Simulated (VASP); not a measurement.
Given:

```
CELL_PARAMETERS angstrom
      3.66595     0.00000     0.00000
     -1.83298     3.17481     0.00000
      0.00000     0.00000     6.31135
ATOMIC_POSITIONS crystal
  Ti 0.00000 0.00000 0.00000
  Te 0.66667 0.33333 0.72924
  Te 0.33333 0.66667 0.27076
```

All values below come from LDA (Ceperley-Alder, Perdew-Zunger) with spin-orbit coupling, VASP's LDA PAW potentials (set 64) (plane waves; VASP 6.6.1). Numerical set-up: 400 eV cut-off, 9×9×5 Γ-centred mesh, Gaussian smearing of 0.050 eV, potentials Ti_sv Te.

Problem. The job: TiTe₂ (space group P-3m1), 3 atoms, LDA+SOC, static run, 400 eV, 9×9×5 Γ-centred mesh, then bands along nine high-symmetry lines of 5 k-points each in the same run. Roughly how much core time does it take on a busy server core?

Solution. About 4 core-minutes (one run on a shared machine, a rough figure). It had 50 irreducible k-points, 32 bands, up to 2760 plane waves and 17 electronic steps.

The structure comes from a computed database's TiTe2 entry (P-3m1); how it stands against other phases isn't given here. It was relaxed first, which changed the volume by -14 %.
